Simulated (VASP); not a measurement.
Level: modified Becke-Johnson potential (mBJ), VASP's LDA PAW potentials (set 64) (plane waves; VASP).

A VASP calculation is set up with these files.

### KPOINTS
```
Automatic
0
gamma
  5 5 5
0 0 0
```

INCAR:
```
SYSTEM=CsPbBr3
PREC=Accurate; ENCUT=400; LREAL=.FALSE.
LASPH=.TRUE.
EDIFF=1E-6; NELM=200; ALGO=Normal
LMAXMIX=4; LMIXTAU=.TRUE.
ISMEAR=0; SIGMA=0.05
METAGGA=MBJ
ISIF=0
LWAVE=.FALSE.; LCHARG=.FALSE.
```

**POSCAR**
```
CsPbBr3
1
    5.5379705208     0.0000000000     0.0000000000
    0.0000000000     5.5379705208     0.0000000000
    0.0000000000     0.0000000000     5.5379705208
Cs Pb Br
1 1 3
Direct
  0.0000000000   0.0000000000   0.0000000000
  0.5000000000   0.5000000000   0.5000000000
  0.5000000000   0.0000000000   0.5000000000
  0.0000000000   0.5000000000   0.5000000000
  0.5000000000   0.5000000000   0.0000000000
```

File KPOINTS_OPT:
```
k-points along high-symmetry lines
16
Line-mode
Reciprocal
  0.000000   0.000000   0.000000 ! GAMMA
  0.000000   0.500000   0.000000 ! X

  0.000000   0.500000   0.000000 ! X
  0.500000   0.500000   0.000000 ! M

  0.500000   0.500000   0.000000 ! M
  0.000000   0.000000   0.000000 ! GAMMA

  0.000000   0.000000   0.000000 ! GAMMA
  0.500000   0.500000   0.500000 ! R

  0.500000   0.500000   0.500000 ! R
  0.000000   0.500000   0.000000 ! X

  0.500000   0.500000   0.500000 ! R
  0.500000   0.500000   0.000000 ! M
```

POTCAR, in this order: Cs_sv Pb_d Br (LDA.64 set). Program: vasp_std. Read from the step before: WAVECAR.

Output of the run:

### OSZICAR
```
       N       E                     dE             d eps       ncg     rms          rms(c)
DAV:   1    -0.518722586791E+03   -0.51872E+03   -0.21281E+01   584   0.390E+01    0.172E+01
DAV:   2    -0.518626270661E+03    0.96316E-01   -0.75115E+00   580   0.232E+01    0.194E+01
DAV:   3    -0.105623772004E+04   -0.53761E+03   -0.46037E+03   856   0.479E+02    0.504E+02
DAV:   4    -0.518818216299E+03    0.53742E+03   -0.24256E+03   610   0.314E+02    0.157E+02
DAV:   5    -0.535675975018E+03   -0.16858E+02   -0.19120E+02   572   0.652E+01    0.130E+02
DAV:   6    -0.518212629192E+03    0.17463E+02   -0.86533E+01   640   0.694E+01    0.288E+01
DAV:   7    -0.645114602505E+03   -0.12690E+03   -0.10446E+03   598   0.232E+02    0.179E+02
DAV:   8    -0.531838713694E+03    0.11328E+03   -0.50856E+02   586   0.969E+01    0.143E+02
DAV:   9    -0.530325288803E+03    0.15134E+01   -0.29563E+01   872   0.449E+01    0.140E+02
DAV:  10    -0.536695436324E+03   -0.63701E+01   -0.18835E+01   606   0.251E+01    0.151E+02
DAV:  11    -0.538818389894E+03   -0.21230E+01   -0.32636E+00   748   0.846E+00    0.162E+02
DAV:  12    -0.537100587194E+03    0.17178E+01   -0.17755E+00   666   0.732E+00    0.155E+02
DAV:  13    -0.532368245539E+03    0.47323E+01   -0.72881E+00   696   0.117E+01    0.145E+02
DAV:  14    -0.533095332579E+03   -0.72709E+00   -0.10464E+01   736   0.156E+01    0.134E+02
DAV:  15    -0.533052429947E+03    0.42903E-01   -0.15613E+00   700   0.846E+00    0.134E+02
DAV:  16    -0.533503884636E+03   -0.45145E+00   -0.90061E-01   646   0.609E+00    0.137E+02
DAV:  17    -0.536787469724E+03   -0.32836E+01   -0.26599E+01   542   0.220E+01    0.135E+02
DAV:  18    -0.563273023897E+03   -0.26486E+02   -0.32920E+02   700   0.991E+01    0.130E+02
```

File OUTCAR:
```


     CMBJ =    1.0000

     CMBJA=   -0.0120

     CMBJB=    1.0230

     CMBJE=    0.5000

    CMBJ =       NaN
```
(Selected blocks of OUTCAR.)

### stdout
```
...
 POSCAR, INCAR and KPOINTS ok, starting setup
 reading WAVECAR
 the WAVECAR file was read successfully
 initial charge from wavefunction
 entering main loop
       N       E                     dE             d eps       ncg     rms          rms(c)
DAV:   1    -0.518722586791E+03   -0.51872E+03   -0.21281E+01   584   0.390E+01    0.172E+01
DAV:   2    -0.518626270661E+03    0.96316E-01   -0.75115E+00   580   0.232E+01    0.194E+01
DAV:   3    -0.105623772004E+04   -0.53761E+03   -0.46037E+03   856   0.479E+02    0.504E+02
DAV:   4    -0.518818216299E+03    0.53742E+03   -0.24256E+03   610   0.314E+02    0.157E+02
DAV:   5    -0.535675975018E+03   -0.16858E+02   -0.19120E+02   572   0.652E+01    0.130E+02
DAV:   6    -0.518212629192E+03    0.17463E+02   -0.86533E+01   640   0.694E+01    0.288E+01
DAV:   7    -0.645114602505E+03   -0.12690E+03   -0.10446E+03   598   0.232E+02    0.179E+02
DAV:   8    -0.531838713694E+03    0.11328E+03   -0.50856E+02   586   0.969E+01    0.143E+02
DAV:   9    -0.530325288803E+03    0.15134E+01   -0.29563E+01   872   0.449E+01    0.140E+02
DAV:  10    -0.536695436324E+03   -0.63701E+01   -0.18835E+01   606   0.251E+01    0.151E+02
DAV:  11    -0.538818389894E+03   -0.21230E+01   -0.32636E+00   748   0.846E+00    0.162E+02
DAV:  12    -0.537100587194E+03    0.17178E+01   -0.17755E+00   666   0.732E+00    0.155E+02
DAV:  13    -0.532368245539E+03    0.47323E+01   -0.72881E+00   696   0.117E+01    0.145E+02
DAV:  14    -0.533095332579E+03   -0.72709E+00   -0.10464E+01   736   0.156E+01    0.134E+02
DAV:  15    -0.533052429947E+03    0.42903E-01   -0.15613E+00   700   0.846E+00    0.134E+02
DAV:  16    -0.533503884636E+03   -0.45145E+00   -0.90061E-01   646   0.609E+00    0.137E+02
DAV:  17    -0.536787469724E+03   -0.32836E+01   -0.26599E+01   542   0.220E+01    0.135E+02
DAV:  18    -0.563273023897E+03   -0.26486E+02   -0.32920E+02   700   0.991E+01    0.130E+02

 -----------------------------------------------------------------------------
|                                                                             |
|     EEEEEEE  RRRRRR   RRRRRR   OOOOOOO  RRRRRR      ###     ###     ###     |
|     E        R     R  R     R  O     O  R     R     ###     ###     ###     |
|     E        R     R  R     R  O     O  R     R     ###     ###     ###     |
|     EEEEE    RRRRRR   RRRRRR   O     O  RRRRRR       #       #       #      |
|     E        R   R    R   R    O     O  R   R                               |
|     E        R    R   R    R   O     O  R    R      ###     ###     ###     |
|     EEEEEEE  R     R  R     R  OOOOOOO  R     R     ###     ###     ###     |
|                                                                             |
|     EDDAV: Call to ZHEGV failed. Returncode = 7 1 8                         |
|                                                                             |
|       ---->  I REFUSE TO CONTINUE WITH THIS SICK JOB ... BYE!!! <----       |
|                                                                             |
 -----------------------------------------------------------------------------
```

VASP stops with an error: EDDAV: Call to ZHEGV failed. Returncode = 7 1 8 ----> I REFUSE TO CONTINUE WITH THIS SICK JOB ... BYE!!! <----

The run stopped before self-consistency, with CMBJ printed as NaN, so it gives no usable levels or gap. mBJ is a potential without an energy functional, so the energies in the log aren't a result either.

The compound is CsPbBr3 in the cubic perovskite structure, the ideal cubic form; the compound distorts at low or room temperature. This cell is a compressed point of a volume scan.
